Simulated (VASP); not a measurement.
Calculation: PBE GGA, VASP's PBE PAW potentials (set 64) (plane waves; VASP).

The input files of a VASP run:

File KPOINTS:
```
Automatic
0
gamma
 6 6 6
0 0 0
```

File POSCAR:
```
Bi2TeSe2
1
    2.1384970596     1.2346620950    10.5584985560
   -2.1384970596     1.2346620950    10.5584985560
   -0.0000000000    -2.4693241902    10.5584985560
Bi Te Se
2 1 2
Direct
  0.4005932242   0.4005932242   0.4005932242
  0.5994067758   0.5994067758   0.5994067758
  0.0000000000   0.0000000000   0.0000000000
  0.7818155180   0.7818155180   0.7818155180
  0.2181844820   0.2181844820   0.2181844820
```

INCAR:
```
# general
SYSTEM  = Bi2TeSe2
PREC    = Accurate
ENCUT   = 400
LREAL   = .FALSE.   # projection in real space or not
LASPH   = .TRUE.   # aspherical one-centre terms

# electronic loop
EDIFF   = 1E-6   # SCF stop (eV)
NELM    = 100
ALGO    = Normal   # blocked Davidson
LMAXMIX = 4   # l cut-off of mixed one-centre charges

# smearing
ISMEAR  = 0   # Gaussian
SIGMA   = 0.05   # width (eV)

# functional
GGA     = PE   # PBE

# output
LWAVE   = .FALSE.
LCHARG  = .TRUE.
```

POTCAR, in this order: Bi_d Te Se (PBE.64 set). Program: vasp_std.

What will the output report for the number of irreducible k-points (NKPTS), largest plane-wave count, number of space-group operations, FFT grid (NGX, NGY, NGZ)?

The number of irreducible k-points (NKPTS) comes out as 32. The largest plane-wave count comes out as 3057 and the number of space-group operations is 12. The FFT grid (NGX, NGY, NGZ) is 72 × 72 × 72.

The structure comes from a computed database's Bi2TeSe2 entry (R-3m); how it stands against other phases isn't given here. It was relaxed first.
